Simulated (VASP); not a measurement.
Given:

```xyz
2
Lattice="0.0000 2.7178 2.7178 2.7178 0.0000 2.7178 2.7178 2.7178 0.0000" Properties=species:S:1:pos:R:3 pbc="T T T"
Si     0.0000     0.0000     0.0000
Si     1.3589     1.3589     1.3589
```

Calculation: PBEsol GGA, VASP's PBE PAW potentials (set 64) (plane waves; VASP). Run with 480 eV cut-off, 8×8×8 Γ-centred mesh, Gaussian smearing of 0.050 eV, potentials Si.

Energy and stress use the plane-wave basis of the starting cell.

Task: The ions, cell shape and volume at an external pressure of 30.0 GPa are relaxed. What does this cell relax into?

Result: 
```xyz
2
Lattice="0.0000 2.5356 2.5356 2.5356 0.0000 2.5356 2.5356 2.5356 0.0000" Properties=species:S:1:pos:R:3 pbc="T T T"
Si     0.0000     0.0000     0.0000
Si     1.2678     1.2678     1.2678
```
Space group Fd-3m (227), at a tolerance of 0.03 Å.

Task: How do energy and volume change from the first to the last step?

Result: The energy (σ→0) changes by +296.6 meV/atom and the volume by -18.8 %, in 5 ionic steps.

```tsv
step	E(σ→0) (eV)	max force (eV/Å)	pressure (GPa)	volume (Å³)
1	-11.4893	0.000	0.01	40.15
2	-5.2109	0.000	178.86	22.03
3	-11.0476	0.000	24.78	33.49
4	-10.9381	0.000	28.60	32.83
5	-10.8960	0.000	30.01	32.60
```

The compound is Si in the diamond structure. This run relaxes it under an external pressure of 30 GPa. Symmetry was kept, so distortions that lower it aren't found. Diamond isn't silicon's stable structure at this pressure: well below it, silicon turns into denser, metallic phases (first β-tin), which this relaxation can't reach.
